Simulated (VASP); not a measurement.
All values below come from r2SCAN meta-GGA, VASP's PBE PAW potentials (set 64) (plane waves; VASP 6.6.1).

A VASP calculation is set up with these files.

KPOINTS:
```
Automatic mesh
0
Gamma
11 11 7
0 0 0
```

**INCAR**
```
SYSTEM = AgB2
PREC = Accurate
ENCUT = 520
EDIFF = 1E-6
NELM = 100
ALGO = Normal
LREAL = .FALSE.
LASPH = .TRUE.
ISMEAR = 1
SIGMA = 0.1
METAGGA = R2SCAN
LMIXTAU = .TRUE.
LMAXMIX = 4
LWAVE = .FALSE.
LCHARG = .FALSE.
IBRION = 2
ISIF = 3
NSW = 60
EDIFFG = -0.02
```

File POSCAR:
```
AgB2
1
    3.0134790660     0.0000000000     0.0000000000
   -1.5067395330     2.6097492152    -0.0000000000
    0.0000000000     0.0000000000     4.0693744923
B Ag
2 1
Direct
  0.3333330000   0.6666670000   0.5000000000
  0.6666670000   0.3333330000   0.5000000000
  0.0000000000   0.0000000000   0.0000000000
```

POTCAR, in this order: B Ag (PBE.64 set). Program: vasp_std.

Output

### OSZICAR
```
       N       E                     dE             d eps       ncg     rms          rms(c)
DAV:   1     0.472140300666E+02    0.47214E+02   -0.82059E+03  1560   0.131E+03
DAV:   2    -0.396291085459E+02   -0.86843E+02   -0.80098E+02  1716   0.261E+02
DAV:   3    -0.419010740840E+02   -0.22720E+01   -0.22473E+01  1876   0.440E+01
DAV:   4    -0.419163002971E+02   -0.15226E-01   -0.15220E-01  1728   0.381E+00
DAV:   5    -0.419164533178E+02   -0.15302E-03   -0.15301E-03  1884   0.378E-01    0.113E+01
DAV:   6    -0.348842827395E+02    0.70322E+01   -0.18098E+01  1728   0.690E+01    0.143E+01
DAV:   7    -0.345464127186E+02    0.33787E+00   -0.25487E+00  1604   0.232E+01    0.509E+00
DAV:   8    -0.344571298333E+02    0.89283E-01   -0.46092E-01  1724   0.974E+00    0.102E+00
DAV:   9    -0.344737586066E+02   -0.16629E-01   -0.56925E-02  1652   0.311E+00    0.403E-01
DAV:  10    -0.344809067763E+02   -0.71482E-02   -0.32879E-02  1644   0.202E+00    0.150E-01
DAV:  11    -0.344811085058E+02   -0.20173E-03   -0.22000E-03  1676   0.540E-01    0.109E-01
DAV:  12    -0.344820822968E+02   -0.97379E-03   -0.27242E-03  1620   0.625E-01    0.357E-02
DAV:  13    -0.344823067328E+02   -0.22444E-03   -0.36065E-04  1572   0.251E-01    0.212E-02
DAV:  14    -0.344822547259E+02    0.52007E-04   -0.25805E-05  1736   0.728E-02    0.864E-03
DAV:  15    -0.344822502606E+02    0.44653E-05   -0.46451E-06  1688   0.312E-02    0.547E-03
DAV:  16    -0.344822493214E+02    0.93921E-06   -0.54643E-06  1608   0.282E-02
   1 F= -.34482249E+02 E0= -.34481969E+02  d E =-.344822E+02
```

File OUTCAR:
```
------------------------ aborting loop because EDIFF is reached ----------------------------------------
  FORCE on cell =-STRESS in cart. coord.  units (eV):
  Direction    XX          YY          ZZ          XY          YZ          ZX
  --------------------------------------------------------------------------------------
  Total        0.0106655      0.0106655     -0.0037863      0.0000000      0.0000000      0.0000000
  in kB        0.5339437      0.5339436     -0.1895538      0.0000000      0.0000000      0.0000000
  external PRESSURE =       0.2927779 kB  Pullay stress =       0.0000000 kB
  volume of cell :       32.00
      direct lattice vectors                 reciprocal lattice vectors
     3.013479066  0.000000000  0.000000000     0.331842358  0.191589290  0.000000000
    -1.506739533  2.609749215  0.000000000     0.000000000  0.383178581  0.000000000
     0.000000000  0.000000000  4.069374492     0.000000000  0.000000000  0.245738013
 POSITION                                       TOTAL-FORCE (eV/Angst)
 -----------------------------------------------------------------------------------
     -0.00000      1.73983      2.03469        -0.000000      0.000000      0.000000
      1.50674      0.86992      2.03469         0.000000     -0.000000     -0.000000
      0.00000      0.00000      0.00000        -0.000000      0.000000     -0.000000
 -----------------------------------------------------------------------------------
    total drift:                                0.000000      0.000000      0.000000
  FREE ENERGIE OF THE ION-ELECTRON SYSTEM (eV)
  ---------------------------------------------------
  free  energy   TOTEN  =       -34.4822493214 eV

  energy  without entropy=      -34.4814080998  energy(sigma->0) =      -34.48196891

 reached required accuracy - stopping structural energy minimisation
```
(Selected blocks of OUTCAR.)

The structure comes from a measured AgB2 entry (P6/mmm) of the Crystallography Open Database, whose conditions weren't checked. It was relaxed first, which changed the volume by +27 %. The start is the result of an earlier pass. The electron count is odd and the run is not spin-polarised, which forces a metal.
